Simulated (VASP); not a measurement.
VASP ran on this input.

KPOINTS:
```
Automatic mesh
0
Gamma
5 5 5
0 0 0
```

**INCAR**
```
SYSTEM = CdF2
PREC = Accurate
ENCUT = 520
EDIFF = 1E-6
NELM = 100
ALGO = Normal
LREAL = .FALSE.
LASPH = .TRUE.
ISMEAR = -1
SIGMA = 1.0
GGA = PE
LMAXMIX = 4
LWAVE = .FALSE.
LCHARG = .FALSE.
ISIF = 2
```

### POSCAR
```
CdF2
1
    0.0000000000     2.7489000000     2.7489000000
    2.7489000000     0.0000000000     2.7489000000
    2.7489000000     2.7489000000     0.0000000000
Cd F
1 2
Direct
  0.0000000000   0.0000000000   0.0000000000
  0.2500000000   0.2500000000   0.2500000000
  0.7500000000   0.7500000000   0.7500000000
```

POTCAR, in this order: Cd F (PBE.64 set). Program: vasp_std.

Output

standard output:
```
 POSCAR found type information on POSCAR CdF
 POSCAR found :  2 types and       3 ions
 Reading from existing POTCAR
 Reading from existing POTCAR
 LDA part: xc-table for (Slater+PW92), standard interpolation
 POSCAR, INCAR and KPOINTS ok, starting setup
 WAVECAR not read
 entering main loop
       N       E                     dE             d eps       ncg     rms          rms(c)
DAV:   1     0.193883170382E+03    0.19388E+03   -0.16114E+04   372   0.156E+03
DAV:   2    -0.441876617497E+01   -0.19830E+03   -0.19271E+03   388   0.374E+02
DAV:   3    -0.128758905083E+02   -0.84571E+01   -0.84373E+01   365   0.869E+01
DAV:   4    -0.129195726589E+02   -0.43682E-01   -0.43671E-01   393   0.617E+00
DAV:   5    -0.129197383735E+02   -0.16571E-03   -0.16568E-03   348   0.337E-01    0.956E+00
DAV:   6    -0.112107329388E+02    0.17090E+01   -0.53817E+00   437   0.463E+01    0.707E+00
DAV:   7    -0.112518375826E+02   -0.41105E-01   -0.91328E-01   341   0.103E+01    0.374E+00
DAV:   8    -0.112401997246E+02    0.11638E-01   -0.14269E-01   357   0.376E+00    0.907E-01
DAV:   9    -0.112333888131E+02    0.68109E-02   -0.24911E-02   410   0.198E+00    0.124E-01
DAV:  10    -0.112337302089E+02   -0.34140E-03   -0.29120E-03   341   0.646E-01    0.104E-01
DAV:  11    -0.112338582028E+02   -0.12799E-03   -0.24213E-04   350   0.170E-01    0.519E-02
DAV:  12    -0.112338626870E+02   -0.44843E-05   -0.12129E-04   365   0.109E-01    0.128E-02
DAV:  13    -0.112338646089E+02   -0.19218E-05   -0.71387E-06   354   0.271E-02    0.288E-03
DAV:  14    -0.112338650808E+02   -0.47189E-06   -0.10848E-06   284   0.630E-03
   1 F= -.11233865E+02 E0= -.10613366E+02  d E =-.124100E+01
```

### OUTCAR
```
------------------------ aborting loop because EDIFF is reached ----------------------------------------
  FORCE on cell =-STRESS in cart. coord.  units (eV):
  Direction    XX          YY          ZZ          XY          YZ          ZX
  --------------------------------------------------------------------------------------
  Total        0.8532443      0.8532443      0.8532443     -0.0000000      0.0000000      0.0000000
  in kB       32.9061566     32.9061566     32.9061566     -0.0000000      0.0000000      0.0000000
  external PRESSURE =      32.9061566 kB  Pullay stress =       0.0000000 kB
  volume of cell :       41.54
      direct lattice vectors                 reciprocal lattice vectors
     0.000000000  2.748900000  2.748900000    -0.181890938  0.181890938  0.181890938
     2.748900000  0.000000000  2.748900000     0.181890938 -0.181890938  0.181890938
     2.748900000  2.748900000  0.000000000     0.181890938  0.181890938 -0.181890938
 POSITION                                       TOTAL-FORCE (eV/Angst)
 -----------------------------------------------------------------------------------
      0.00000      0.00000      0.00000        -0.000000      0.000000      0.000000
      1.37445      1.37445      1.37445        -0.000000      0.000000     -0.000000
      4.12335      4.12335      4.12335         0.000000     -0.000000      0.000000
 -----------------------------------------------------------------------------------
    total drift:                                0.000000     -0.000000      0.000000
  FREE ENERGIE OF THE ION-ELECTRON SYSTEM (eV)
  ---------------------------------------------------
  free  energy   TOTEN  =       -11.2338650808 eV

  energy  without entropy=       -9.9928677396  energy(sigma->0) =      -10.61336641
```
(Selected blocks of OUTCAR.)

Question: The run ends quietly. Is anything wrong with it?

Answer: The cause: SIGMA is far too large. The run ends without an error. Against the sound run, the energy per atom (σ→0) rises by 0.098 eV/atom; the pressure increases by 3.60 GPa; electrons are smeared partly into the conduction band, so a gap read from the occupations vanishes and the insulator looks like a metal, though the bands themselves stay apart. To mend it, set ISMEAR = 0, set SIGMA = 0.05.

The mended run (PBE GGA, plane waves, VASP's PBE PAW potentials (set 64)) converges, and its OSZICAR ends with
```
   1 F= -.10906143E+02 E0= -.10906143E+02  d E =-.565988E-15
```

The compound is CdF2 in the fluorite structure. The cell was not relaxed at this level.
